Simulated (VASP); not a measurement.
# PbCClO2 (P1) in VASP: single point with r2SCAN

Aim: the single point of PbCClO2 with r2SCAN.

Program: VASP 6.6.1. These are calculated values, not measurements. Logs are shortened: lines on timing, memory, paths and dates and some standing lists are left out, and cuts for length are marked.

## Step 1: The cell of the first run

The typed cell holds 10 atoms: a = 4.039 Å, b = 4.072 Å, c = 9.549 Å, α = 84.47°, β = 87.12°, γ = 90.47°.

## Step 2: Single point, r2SCAN

POSCAR reads:

```
PbCClO2
1.0
    2.8445440000      2.8676280000      0.0211940000
    2.8673020000     -2.8906550000     -0.0734020000
    0.9084030000     -0.1544860000     -9.5048940000
C Cl O Pb
2 2 4 2
Direct
    0.6261100000      0.3720440000      0.4929990000
    0.3451740000      0.6217320000      0.4924590000
    0.2641280000      0.2773320000      0.8795780000
    0.7380110000      0.7067520000      0.1164110000
    0.7970430000      0.3407050000      0.6012890000
    0.6752790000      0.2161250000      0.3839600000
    0.2071770000      0.6712430000      0.3902950000
    0.3079820000      0.7859830000      0.6091590000
    0.7650260000      0.7466770000      0.7806640000
    0.2479380000      0.2403470000      0.2246300000
```

INCAR.step1 reads:

```
SYSTEM = PbCClO2
  PREC = Accurate
  ENCUT = 520
  ISMEAR = -1
  SIGMA = 0.1
  LREAL = .FALSE.
  LASPH = .TRUE.
  NELM = 100
  NBANDS = 48
  GGA = PE
  ALGO = Normal
  EDIFF = 1E-4
  LWAVE = .TRUE.
  LCHARG = .FALSE.
```

INCAR.step2 reads:

```
SYSTEM = PbCClO2
  PREC = Accurate
  ENCUT = 520
  EDIFF = 1E-6
  ISMEAR = -1
  SIGMA = 0.1
  LREAL = .FALSE.
  LASPH = .TRUE.
  NELM = 100
  ALGO = Normal
  ISIF = 2
  LWAVE = .FALSE.
  LCHARG = .FALSE.
  METAGGA = R2SCAN
  LMIXTAU = .TRUE.
  NBANDS = 48
  ISTART = 1
```

KPOINTS reads:

```
Automatic mesh
0
Gamma
  5 5 2
  0.5 0.5 0
```

Potentials or basis: VASP PAW PBE potentials, release 64 (C, Cl, O, Pb_d).

On the command line:

```
> cat potpaw_PBE.64/C/POTCAR potpaw_PBE.64/Cl/POTCAR potpaw_PBE.64/O/POTCAR potpaw_PBE.64/Pb_d/POTCAR > POTCAR
> cp INCAR.step1 INCAR
> mpirun -np 1 vasp_std > vasp.out
> cp INCAR.step2 INCAR
> mpirun -np 1 vasp_std > vasp.out
```

OUTCAR:

```text
SYSTEM = PbCClO2
   PREC = Accurate
   ENCUT = 520
   EDIFF = 1E-6
   ISMEAR = -1
   LREAL = .FALSE.
   LASPH = .TRUE.
   NELM = 100
   ISIF = 2
   METAGGA = R2SCAN
   ISTART = 1

 ion  position               nearest neighbor table
   1  0.626  0.372  0.493-   5 1.27   6 1.28   2 1.53
   2  0.345  0.622  0.492-   7 1.15   8 1.36   1 1.53
   3  0.264  0.277  0.880-   9 2.83   9 2.92   9 3.15   9 3.18  10 3.28
   4  0.738  0.707  0.116-  10 2.82  10 2.97  10 3.16   9 3.19  10 3.26
   5  0.797  0.341  0.601-   1 1.27   9 2.49   9 2.82
   6  0.675  0.216  0.384-   1 1.28  10 2.35  10 2.70
   7  0.207  0.671  0.390-   2 1.15  10 2.47  10 2.68
   8  0.308  0.786  0.609-   2 1.36   9 2.52   9 2.66
   9  0.765  0.747  0.781-   5 2.49   8 2.52   8 2.66   5 2.82   3 2.83   3 2.92   3 3.15   3 3.18
                             4 3.19
  10  0.248  0.240  0.225-   6 2.35   7 2.47   7 2.68   6 2.70   4 2.82   4 2.97   4 3.16   4 3.26
                             3 3.28

  LATTYP: Found a triclinic cell.
 ALAT       =    15.2019314438
 B/A-ratio  =     0.5970600139
 C/A-ratio  =     1.4481183422
 COS(alpha) =     0.0033974935
 COS(beta)  =     0.6963187764
 COS(gamma) =     0.7182513336

  Lattice vectors:

 A1 = (  -0.9539190000,  11.6710520000,   9.6940860000)
 A2 = (   2.8217860000,   8.6259110000,   0.1157900000)
 A3 = ( -10.3959540000,   3.2226540000,  19.1353980000)

Analysis of symmetry for initial positions (statically):
=====================================================================
 Subroutine PRICEL returns:
 Original cell was already a primitive cell.

 Routine SETGRP: Setting up the symmetry group for a
 triclinic supercell.

 Subroutine GETGRP returns: Found  1 space group operations
 (whereof  1 operations were pure point group operations)
 out of a pool of  2 trial point group operations.

The static configuration has the point symmetry C_1 .

Analysis of symmetry for dynamics (positions and initial velocities):
=====================================================================
 Subroutine PRICEL returns:
 Original cell was already a primitive cell.

 Routine SETGRP: Setting up the symmetry group for a
 triclinic supercell.

 Subroutine GETGRP returns: Found  1 space group operations
 (whereof  1 operations were pure point group operations)
 out of a pool of  2 trial point group operations.

The dynamic configuration has the point symmetry C_1 .

 Subroutine INISYM returns: Found  1 space group operations
 (whereof  1 operations are pure point group operations),
 and found     1 'primitive' translations

----------------------------------------------------------------------------------------

                                     Primitive cell

  volume of cell :     156.1303

  direct lattice vectors                    reciprocal lattice vectors
     2.844544000  2.867628000  0.021194000     0.175904532  0.174128408  0.013981408
     2.867302000 -2.890655000 -0.073402000     0.174554353 -0.173293329  0.019499122
     0.908403000 -0.154486000 -9.504894000    -0.000955773  0.001726537 -0.105328366

  length of vectors
     4.039204142  4.072185524  9.549454010     0.247908424  0.246738761  0.105346851

  position of ions in fractional coordinates (direct lattice)
     0.626110000  0.372044000  0.492999000
     0.345174000  0.621732000  0.492459000
     0.264128000  0.277332000  0.879578000
     0.738011000  0.706752000  0.116411000
     0.797043000  0.340705000  0.601289000
     0.675279000  0.216125000  0.383960000
     0.207177000  0.671243000  0.390295000
     0.307982000  0.785983000  0.609159000
     0.765026000  0.746677000  0.780664000
     0.247938000  0.240347000  0.224630000

  ion indices of the primitive-cell ions
   primitive index   ion index
                 1           1
                 2           2
                 3           3
                 4           4
                 5           5
                 6           6
                 7           7
                 8           8
                 9           9
                10          10

----------------------------------------------------------------------------------------

 KPOINTS: Automatic mesh

Automatic generation of k-mesh.
 Grid dimensions read from file:
 generate k-points for:    5    5    2

 Generating k-lattice:

  Cartesian coordinates                     Fractional coordinates (reciprocal lattice)
     0.035180906  0.034825682  0.002796282     0.200000000 -0.000000000  0.000000000
     0.034910871 -0.034658666  0.003899824    -0.000000000  0.200000000 -0.000000000
    -0.000477886  0.000863269 -0.052664183     0.000000000  0.000000000  0.500000000

  Length of vectors
     0.049581685  0.049347752  0.052673426

  Shift w.r.t. Gamma in fractional coordinates (k-lattice)
     0.500000000  0.500000000  0.000000000

 Subroutine IBZKPT returns following result:
 ===========================================

 Found     26 irreducible k-points:

 Following reciprocal coordinates:
            Coordinates               Weight
  0.100000  0.100000  0.000000      2.000000
  0.300000  0.100000  0.000000      2.000000
  0.500000  0.100000  0.000000      2.000000
 -0.300000  0.100000 -0.000000      2.000000
 -0.100000  0.100000  0.000000      2.000000
  0.100000  0.300000  0.000000      2.000000
[... 16 lines left out ...]
 -0.100000  0.300000  0.500000      2.000000
  0.100000  0.500000  0.500000      2.000000
 [... further k-points ...]
   k-points           NKPTS =     26   k-points in BZ     NKDIM =     26   number of bands    NBANDS=     48
   number of dos      NEDOS =    301   number of ions     NIONS =     10
   total plane-waves  NPLWV =  64800
   dimension x,y,z NGX =    30 NGY =   30 NGZ =   72
   dimension x,y,z NGXF=    60 NGYF=   60 NGZF=  144
   ions per type =               2   2   4   2
   NGX,Y,Z   is equivalent  to a cutoff of  12.35, 12.25, 12.53 a.u.
   NGXF,Y,Z  is equivalent  to a cutoff of  24.69, 24.49, 25.07 a.u.
 SYSTEM =  PbCClO2
   PREC   = accura    normal or accurate (medium, high low for compatibility)
   ISTART =      1    job   : 0-new  1-cont  2-samecut
   ICHARG =      0    charge: 1-file 2-atom 10-const
   ISPIN  =      1    spin polarized calculation?
   LNONCOLLINEAR =      F non collinear calculations
   LSORBIT =      F    spin-orbit coupling
   LASPH  =      T    aspherical Exc in radial PAW
   ENCUT  =  520.0 eV  38.22 Ry    6.18 a.u.   7.51  7.57 17.76*2*pi/ulx,y,z
   NELM   =    100;   NELMIN=  2; NELMDL=  0     # of ELM steps
   EDIFF  = 0.1E-05   stopping-criterion for ELM
   LREAL  =      F    real-space projection
   EDIFFG = 0.1E-04   stopping-criterion for IOM
   NSW    =      0    number of steps for IOM
   IBRION =     -1    ionic relax: 0-MD 1-quasi-New 2-CG
   NFREE  =      0    steps in history (QN), initial steepest desc. (CG)
   ISIF   =      2    stress and relaxation
   ISYM   =      2    0-nonsym 1-usesym 2-fastsym
   POTIM  = 0.5000    time-step for ionic-motion
   TEBEG  =    0.0;   TEEND  =   0.0 temperature during run
   PSTRESS=    0.0 pullay stress
   NELECT =      74.0000    total number of electrons
   NUPDOWN=      -1.0000    fix difference up-down
   EMIN   =  10.00;   EMAX   =-10.00  energy-range for DOS
   EFERMI =   0.00;   METHOD = LEGACY
   ISMEAR =    -1;   SIGMA  =   0.10  broadening in eV -4-tet -1-fermi 0-gaus
   EFERMI_NEDOS =   21; number of points for ismear=-14 and -15
   IALGO  =     38    algorithm
   IMIX   =      4    mixing-type and parameters
     AMIX     =   0.40;   BMIX     =  1.00
     AMIX_MAG =   1.60;   BMIX_MAG =  1.00
  volume/ion in A,a.u.               =      15.61       105.36
  Fermi-wavevector in a.u.,A,eV,Ry     =   1.276408  2.412062 22.166863  1.629218
  Thomas-Fermi vector in A             =   2.409066
   LORBIT       =      0    0 simple, 1 ext, 2 COOP (PROOUT), +10 PAW based schemes
   METAGGA = R2SCAN    functional components
   LHFCALC =     F    Hartree Fock is set to
   AEXX    =    0.0000 exact exchange contribution
   IVDW    =     0    specifies the selected vdW correction
   LEPSILON=     F    determine dielectric tensor
   LRPA    =     F    only Hartree local field effects (RPA)
 non-spin polarized calculation
  energy-cutoff  :      520.00
  volume of cell :      156.13
 maximum number of plane-waves:      4227
   NGX = 15   NGY = 15   NGZ = 35

 number of electron      74.0000008 magnetization

 Free energy of the ion-electron system (eV)
  ---------------------------------------------------
  ext. energy  EPLUGINS =         0.00000000
  ---------------------------------------------------
  free energy    TOTEN  =      -180.63288947 eV

  energy without entropy =     -180.63288912  energy(sigma->0) =     -180.63288930

 E-fermi :   4.4652     XC(G=0): -10.4771

 val. band max:        2.9947806349   @ k =   0.5000   0.1000   0.0000
 cond. band min:       5.9420302818   @ k =   0.1000   0.1000   0.5000
 fundamental gap:      2.9472496469
 Fermi energy:         4.4651629782

 k-point     1 :       0.1000    0.1000    0.0000
  band No.  band energies     occupation
      1     -21.2380      2.00000
      2     -19.4588      2.00000
      3     -17.5840      2.00000
      4     -16.5075      2.00000
      5     -13.0597      2.00000
      6     -13.0380      2.00000
[... 40 lines left out ...]
     47      13.1137      0.00000
     48      13.3978      0.00000

 k-point     2 :       0.3000    0.1000    0.0000
  band No.  band energies     occupation
      1     -21.1579      2.00000
      2     -19.5455      2.00000
      3     -17.5226      2.00000
      4     -16.5756      2.00000
      5     -13.0728      2.00000
      6     -13.0411      2.00000
[... 1114 lines left out ...]
 k-point    24 :       0.1000    0.5000    0.5000
  band No.  band energies     occupation
      1     -21.1516      2.00000
      2     -19.5199      2.00000
      3     -17.5672      2.00000
      4     -16.5567      2.00000
      5     -13.0818      2.00000
      6     -13.0238      2.00000
[... 40 lines left out ...]
     47      13.4469      0.00000
     48      13.8232      0.00000

 [... further k-points ...]

------------------------ aborting loop because EDIFF is reached ----------------------------------------

  FORCE on cell =-STRESS in cart. coord.  units (eV):
  Direction    XX          YY          ZZ          XY          YZ          ZX
  --------------------------------------------------------------------------------------
  -------------------------------------------------------------------------------------
  Total        5.0512551      5.6362404      4.9867429      2.0107730     -7.0788265     -0.5019493
  in kB       51.8349458     57.8379458     51.1729355     20.6341413    -72.6414685     -5.1509008
  external PRESSURE =      53.6152757 kB  Pullay stress =       0.0000000 kB

 VOLUME and BASIS-vectors are now :
 -----------------------------------------------------------------------------
  energy-cutoff  :      520.00
  volume of cell :      156.13
      direct lattice vectors                 reciprocal lattice vectors
     2.844544000  2.867628000  0.021194000     0.175904532  0.174128408  0.013981408
     2.867302000 -2.890655000 -0.073402000     0.174554353 -0.173293329  0.019499122
     0.908403000 -0.154486000 -9.504894000    -0.000955773  0.001726537 -0.105328366

 POSITION                                       TOTAL-FORCE (eV/Angst)
 -----------------------------------------------------------------------------------
      3.29560      0.64384     -4.69994         0.223708      1.004776     -1.395096
      3.21191     -0.88346     -4.71909         4.136185      2.601226     -9.418643
      2.34553     -0.18013     -8.37505        -0.236489      0.228057     -0.302312
      4.23152      0.05538     -1.14271         0.236710     -0.289524      0.138382
      3.79034      1.20787     -5.72330        -0.678755     -0.148270      0.859641
      2.88935      1.25239     -3.65105         0.379796     -0.161977     -0.879697
      2.86853     -1.40652     -3.75459        -2.648970     -4.364941      7.011981
      3.68308     -1.48293     -5.84116        -1.041871      1.380855      2.569450
      5.02626     -0.08518     -7.45872         0.173742     -0.181622      0.735393
      1.59847     -0.01847     -2.14747        -0.544056     -0.068580      0.680901
 -----------------------------------------------------------------------------------
    total drift:                                0.000686     -0.000430     -0.000624

  FREE ENERGIE OF THE ION-ELECTRON SYSTEM (eV)
  ---------------------------------------------------
  free  energy   TOTEN  =      -180.6328894745 eV

  energy  without entropy=     -180.6328891195  energy(sigma->0) =     -180.63288930
```

Wall time 15 min (1 thread of Intel Xeon Platinum 8259CL at 2.50GHz (Skylake/Cascade Lake), shared host); peak memory 0.36 GiB.

What came out:

```
Free energy            : -180.6329 eV
Pressure               : 5.4 GPa
Largest force          : 10.611 eV/Å
Band gap on the k mesh : 2.95 eV (least direct gap 3.38 eV)
```

Forces in eV/Å, atoms in the order of the input:
```
C    0.224  1.005 -1.395
C    4.136  2.601 -9.419
Cl  -0.236  0.228 -0.302
Cl   0.237 -0.290  0.138
O   -0.679 -0.148  0.860
O    0.380 -0.162 -0.880
O   -2.649 -4.365  7.012
O   -1.042  1.381  2.569
Pb   0.174 -0.182  0.735
Pb  -0.544 -0.069  0.681
```

Caveat: the cell stands under pressure; the PAW data sets were made with another functional, which shifts forces and pressure a little; spin-orbit coupling is left out, which moves the levels of the heavy elements; a shifted mesh leaves out Γ, where band edges can lie. A k mesh can miss the band edges.
